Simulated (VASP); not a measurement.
CsAgAs, 6 atoms in the cell. The structure is hexagonal, space group P6_3/mmc (No. 194). The conventional cell has a = 4.459 Å, b = 4.459 Å, c = 11.731 Å, α = 90.00°, β = 90.00°, γ = 120.00°. Around Cs (site symmetry -3m) lie 6 As at 3.90 Å and 6 Ag at 3.90 Å and 6 Cs at 4.46 Å. Ag (site symmetry -6m2) has 3 As at 2.57 Å as nearest neighbours. As (site symmetry -6m2) has 3 Ag at 2.57 Å as nearest neighbours. The cell was built by a generator and needn't be a form met in nature.

| Item | Value |
| --- | --- |
| Program | VASP 6.6.1 |
| Task | single point |
| Functional | PBE |
| Potentials or basis | VASP PAW PBE potentials, release 64 (Cs_sv, Ag, As) |
| Cutoff | 520 eV |
| k mesh | 12 × 12 × 4 |
| Occupations | gaussian, width 0.1 eV |
| Spin | no spin polarisation |
| Dipole correction | no |
| Further INCAR settings | ALGO = Fast; EDIFF = 1e-06; NBANDS = 34 |

Potentials or basis: VASP PAW PBE potentials, release 64 (Cs_sv, Ag, As).

The run is started by

```console
$ cat potpaw_PBE.64/Cs_sv/POTCAR potpaw_PBE.64/Ag/POTCAR potpaw_PBE.64/As/POTCAR > POTCAR
$ mpirun -np 1 vasp_std > vasp.out
```

Hardware: 1 thread of Intel(R) Xeon(R) 6975P-C (Granite Rapids), with other jobs on the host.

Estimate the wall time of this run.

It took 3.7 min on 1 thread of Intel(R) Xeon(R) 6975P-C (Granite Rapids) (shared host), peak memory 0.58 GiB. Counts: scf iterations 15, k points 57.
